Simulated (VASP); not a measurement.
VASP input:

File POSCAR:
```
Tl
1
    1.7300000000    -2.9964480000     0.0000000000
    1.7300000000     2.9964480000     0.0000000000
    0.0000000000     0.0000000000     5.5200000000
Tl
2
Direct
  0.3333330000   0.6666670000   0.2500000000
  0.6666670000   0.3333330000   0.7500000000
```

**KPOINTS**
```
Automatic mesh
0
Monkhorst-Pack
9 8 2
0 0 0
```

INCAR:
```
SYSTEM = Tl
PREC = Accurate
ENCUT = 400
EDIFF = 1E-6
NELM = 100
ALGO = Normal
LREAL = .FALSE.
LASPH = .TRUE.
ISMEAR = 1
SIGMA = 0.1
GGA = PE
LMAXMIX = 4
LWAVE = .FALSE.
LCHARG = .FALSE.
ISIF = 2
```

POTCAR, in this order: Tl_d (PBE.64 set). Program: vasp_std.

Output of the run:

### standard output
```
 POSCAR found type information on POSCAR Tl
 POSCAR found :  1 types and       2 ions
 Reading from existing POTCAR
 Reading from existing POTCAR
 LDA part: xc-table for (Slater+PW92), standard interpolation

 -----------------------------------------------------------------------------
|                                                                             |
|           W    W    AA    RRRRR   N    N  II  N    N   GGGG   !!!           |
|           W    W   A  A   R    R  NN   N  II  NN   N  G    G  !!!           |
|           W    W  A    A  R    R  N N  N  II  N N  N  G       !!!           |
|           W WW W  AAAAAA  RRRRR   N  N N  II  N  N N  G  GGG   !            |
|           WW  WW  A    A  R   R   N   NN  II  N   NN  G    G                |
|           W    W  A    A  R    R  N    N  II  N    N   GGGG   !!!           |
|                                                                             |
|     Your reciprocal lattice and k-lattice belong to different lattice       |
|     classes:                                                                |
|                                                                             |
|        The reciprocal lattice is hexagonal,                                 |
|        whereas your k-lattice is simple monoclinic.                         |
|                                                                             |
|     Results are often still useful ...                                      |
|                                                                             |
 -----------------------------------------------------------------------------

 POSCAR, INCAR and KPOINTS ok, starting setup
 WAVECAR not read
 entering main loop
       N       E                     dE             d eps       ncg     rms          rms(c)
DAV:   1     0.109595031849E+03    0.10960E+03   -0.12707E+04  1248   0.118E+03
DAV:   2    -0.249574918910E+01   -0.11209E+03   -0.11091E+03  1304   0.260E+02
DAV:   3    -0.424192629024E+01   -0.17462E+01   -0.17220E+01  1447   0.297E+01
DAV:   4    -0.425180615936E+01   -0.98799E-02   -0.98778E-02  1325   0.235E+00
DAV:   5    -0.425192187518E+01   -0.11572E-03   -0.11572E-03  1332   0.256E-01    0.316E+00
DAV:   6    -0.420614734914E+01    0.45775E-01   -0.88654E-02  1255   0.254E+00    0.221E+00
DAV:   7    -0.419825843122E+01    0.78889E-02   -0.41542E-02  1267   0.174E+00    0.706E-01
DAV:   8    -0.419758115815E+01    0.67727E-03   -0.36391E-03  1245   0.490E-01    0.381E-02
DAV:   9    -0.419758719998E+01   -0.60418E-05   -0.22672E-05  1365   0.447E-02    0.126E-02
DAV:  10    -0.419759315394E+01   -0.59540E-05   -0.63285E-06  1250   0.230E-02    0.168E-03
DAV:  11    -0.419759339849E+01   -0.24455E-06   -0.46179E-07   648   0.556E-03
   1 F= -.41975934E+01 E0= -.41970784E+01  d E =-.154509E-02
```

File OUTCAR:
```
------------------------ aborting loop because EDIFF is reached ----------------------------------------
  FORCE on cell =-STRESS in cart. coord.  units (eV):
  Direction    XX          YY          ZZ          XY          YZ          ZX
  --------------------------------------------------------------------------------------
  Total        1.4133241      1.4133242      0.6626807      0.0000000     -0.0000000     -0.0000000
  in kB       39.5667532     39.5667559     18.5520949      0.0000000     -0.0000000     -0.0000000
  external PRESSURE =      32.5618680 kB  Pullay stress =       0.0000000 kB
  volume of cell :       57.23
      direct lattice vectors                 reciprocal lattice vectors
     1.730000000 -2.996448000  0.000000000     0.289017341 -0.166864234  0.000000000
     1.730000000  2.996448000  0.000000000     0.289017341  0.166864234  0.000000000
     0.000000000  0.000000000  5.520000000     0.000000000  0.000000000  0.181159420
 POSITION                                       TOTAL-FORCE (eV/Angst)
 -----------------------------------------------------------------------------------
      1.73000      0.99882      1.38000         0.000000     -0.000000      0.000000
      1.73000     -0.99882      4.14000        -0.000000      0.000000      0.000000
 -----------------------------------------------------------------------------------
    total drift:                               -0.000012      0.000452     -0.000006
  FREE ENERGIE OF THE ION-ELECTRON SYSTEM (eV)
  ---------------------------------------------------
  free  energy   TOTEN  =        -4.1975933985 eV

  energy  without entropy=       -4.1960483074  energy(sigma->0) =       -4.19707837
```
(Selected blocks of OUTCAR.)

Read input and log: which fault does this run have?
(A) the mesh has unequal divisions along equivalent axes and breaks the lattice's symmetry
(B) Methfessel-Paxton smearing was used on a material with a gap
(C) EDIFF is too loose for the force threshold
(D) NSW is too small for the relaxation to finish

A, the mesh has unequal divisions along equivalent axes and breaks the lattice's symmetry. The run ends without an error. Against the sound run, the energy per atom (σ→0) increases by 0.089 eV/atom; the pressure falls by 0.03 GPa. These shifts don't come from the unequal divisions alone: the faulty mesh also has only 2 divisions along c, against 5 in the sound run, and its even divisions move it off Γ.

To mend it, correct KPOINTS.
**KPOINTS**
```
Automatic mesh
0
Gamma
9 9 5
0 0 0
```
The mended run (PBE GGA, plane waves, VASP's PBE PAW potentials (set 64)) converges, and its OSZICAR ends with
```
   1 F= -.43765295E+01 E0= -.43760117E+01  d E =-.155350E-02
```

The compound is Tl in the hcp structure. The cell was not relaxed at this level.
